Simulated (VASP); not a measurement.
Input:

```yaml
crystal:
  lattice:
    - [3.73880, 0.00000, 0.00000]
    - [0.00000, 3.73880, 0.00000]
    - [0.00000, 0.00000, 3.73880]
  atoms:
    - { symbol: Cu, position: [0.00000, 0.50000, 0.50000] }
    - { symbol: Cu, position: [0.50000, 0.00000, 0.50000] }
    - { symbol: Cu, position: [0.50000, 0.50000, 0.00000] }
    - { symbol: Au, position: [0.00000, 0.00000, 0.00000] }
```

All values below come from TPSS meta-GGA, VASP's PBE PAW potentials (set 64) (plane waves; VASP 6.6.1). Numerical set-up: 520 eV cut-off, 9×9×9 Γ-centred mesh, tetrahedra with Blöchl corrections, potentials Cu Au.

Give the energies of bands 11 to 24 at the high-symmetry points, in eV from the Fermi level.

```tsv
band	Γ	X	M	R
11	-2.37	-3.43	-3.41	-3.02
12	-2.37	-2.71	-3.27	-3.02
13	-1.78	-2.58	-3.27	-1.75
14	-1.73	-2.58	-2.56	-1.75
15	-1.73	-2.40	-2.54	-1.75
16	-1.61	-2.40	-2.54	-1.71
17	-1.61	-2.38	-2.40	-1.71
18	-1.61	-2.33	-2.40	-1.69
19	-1.46	-2.10	-2.30	-1.69
20	-1.46	-2.02	-2.23	-1.69
21	-1.46	-1.61	-0.58	-1.19
22	1.24	-1.47	-0.58	-1.13
23	1.24	5.82	-0.46	-1.13
24	1.24	5.82	0.27	-1.13
```

It has no gap at this level: it comes out as a metal or semimetal.

The compound is Cu3Au in the L1_2 structure. It was relaxed first.
